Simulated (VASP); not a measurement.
Input:

```
Hf3N4
1.0
   -3.29946     3.29946     3.29946
    3.29946    -3.29946     3.29946
    3.29946     3.29946    -3.29946
Hf N
6 8
Direct
  0.87500   0.25000   0.12500
  0.75000   0.37500   0.62500
  0.62500   0.75000   0.37500
  0.25000   0.12500   0.87500
  0.12500   0.87500   0.25000
  0.37500   0.62500   0.75000
  0.50000   0.00000   0.63366
  0.00000   0.13366   0.50000
  0.86634   0.86634   0.86634
  0.13366   0.50000   0.00000
  0.00000   0.63366   0.50000
  0.50000   0.00000   0.13366
  0.63366   0.50000   0.00000
  0.36634   0.36634   0.36634
```

All values below come from LDA (Ceperley-Alder, Perdew-Zunger), VASP's LDA PAW potentials (set 64) (plane waves; VASP). Run with LREAL = Auto, 400 eV cut-off, 6×6×6 Γ-centred mesh, Gaussian smearing of 0.010 eV, potentials Hf_pv N.

At this cut-off the stress carries a Pulay error, which pulls relaxed volumes low.

Problem. The ions, cell shape and volume are relaxed. What does this cell relax into?

Solution. 
```
Hf3N4
1.0
   -3.27823     3.27823     3.27823
    3.27823    -3.27823     3.27823
    3.27823     3.27823    -3.27823
Hf N
6 8
Direct
  0.87500   0.25000   0.12500
  0.75000   0.37500   0.62500
  0.62500   0.75000   0.37500
  0.25000   0.12500   0.87500
  0.12500   0.87500   0.25000
  0.37500   0.62500   0.75000
  0.50000   0.00000   0.64321
  0.00000   0.14321   0.50000
  0.85679   0.85679   0.85679
  0.14321   0.50000   0.00000
  0.00000   0.64321   0.50000
  0.50000   0.00000   0.14321
  0.64321   0.50000   0.00000
  0.35679   0.35679   0.35679
```
Space group I-43d (220), at a tolerance of 0.03 Å.

Problem. How do energy and volume change from the first to the last step?

Solution. The energy (σ→0) changes by -6.5 meV/atom and the volume by -1.9 %, in 9 ionic steps.

The structure comes from a computed database's Hf3N4 entry. This run relaxes it. Symmetry was kept, so distortions that lower it aren't found. The run is one of a series of settings (EDIFFG = -0.01, GGA removed, IBRION = 2, ISIF = 3, NSW = 50, POTCAR Hf_pv N (LDA.64 set) against the base run), some of them coarse on purpose.
